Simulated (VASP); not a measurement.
A convergence study with VASP on BAs (zinc blende): a few settings are varied, all else stays as given below, so the limit is that of these other settings.

```
AsB
1.0
    0.00000     2.39000     2.39000
    2.39000     0.00000     2.39000
    2.39000     2.39000     0.00000
B As
1 1
Direct
  0.00000   0.00000   0.00000
  0.25000   0.25000   0.25000
```

These are PBEsol GGA, VASP's PBE PAW potentials (set 64) (plane waves; VASP) values and carry that method's errors. The last row used: 700 eV cut-off, 17×17×17 Γ-centred mesh, second-order Methfessel-Paxton smearing of 0.40 eV, potentials B As.

Gaps are read on the run's mesh, which can miss a band edge.

```tsv
setting	E (eV/atom)	pressure (GPa)	gap on the mesh (eV)	irreducible k-points
ISMEAR = -1, SIGMA = 0.01, 5×5×5 mesh	-6.0736	-0.04	1.070	10
ISMEAR = -1, SIGMA = 0.1, 5×5×5 mesh	-6.0736	-0.04	1.071	10
ISMEAR = 0, SIGMA = 0.01, 5×5×5 mesh	-6.0736	-0.04	1.070	10
ISMEAR = 0, SIGMA = 0.2, 5×5×5 mesh	-6.0736	-0.04	1.070	10
ISMEAR = 1, SIGMA = 0.05, 5×5×5 mesh	-6.0736	-0.04	1.070	10
ISMEAR = 1, SIGMA = 0.2, 5×5×5 mesh	-6.0736	-0.04	1.070	10
ISMEAR = 2, SIGMA = 0.05, 5×5×5 mesh	-6.0736	-0.04	1.070	10
ISMEAR = 2, SIGMA = 0.2, 5×5×5 mesh	-6.0735	-0.04	1.070	10
ISMEAR = -1, SIGMA = 0.01, 11×11×11 mesh	-6.1028	-0.20	1.112	56
ISMEAR = -1, SIGMA = 0.2, 11×11×11 mesh	-6.1023	-0.20	1.112	56
ISMEAR = 0, SIGMA = 0.01, 11×11×11 mesh	-6.1028	-0.20	1.112	56
ISMEAR = 0, SIGMA = 0.4, 11×11×11 mesh	-6.1028	-0.20	1.112	56
ISMEAR = 1, SIGMA = 0.05, 11×11×11 mesh	-6.1028	-0.20	1.112	56
ISMEAR = 1, SIGMA = 0.4, 11×11×11 mesh	-6.1028	-0.20	1.112	56
ISMEAR = 2, SIGMA = 0.05, 11×11×11 mesh	-6.1028	-0.20	1.112	56
ISMEAR = 2, SIGMA = 0.4, 11×11×11 mesh	-6.1028	-0.20	1.112	56
ISMEAR = -1, SIGMA = 0.05, 17×17×17 mesh	-6.1029	-0.20	1.081	165
ISMEAR = -1, SIGMA = 0.2, 17×17×17 mesh	[?]	-0.20	1.081	165
ISMEAR = 0, SIGMA = 0.1, 17×17×17 mesh	-6.1029	-0.20	1.081	165
ISMEAR = 0, SIGMA = 0.4, 17×17×17 mesh	-6.1029	-0.20	1.081	165
ISMEAR = 1, SIGMA = 0.1, 17×17×17 mesh	-6.1029	-0.20	1.081	165
ISMEAR = 1, SIGMA = 0.4, 17×17×17 mesh	-6.1029	-0.20	1.081	165
ISMEAR = 2, SIGMA = 0.1, 17×17×17 mesh	-6.1029	-0.20	1.081	165
ISMEAR = 2, SIGMA = 0.4, 17×17×17 mesh	-6.1029	-0.20	1.081	165
```

### Question
What belongs in place of [?]?

### Answer

- ISMEAR = -1, SIGMA = 0.2, 17×17×17 mesh, E (eV/atom): -6.1024

Left out are rungs that failed or repeat a setting and relaxations that didn't move; long series are thinned to 24 rows.

The compound is BAs in the zinc blende structure. The cell was not relaxed at this level.
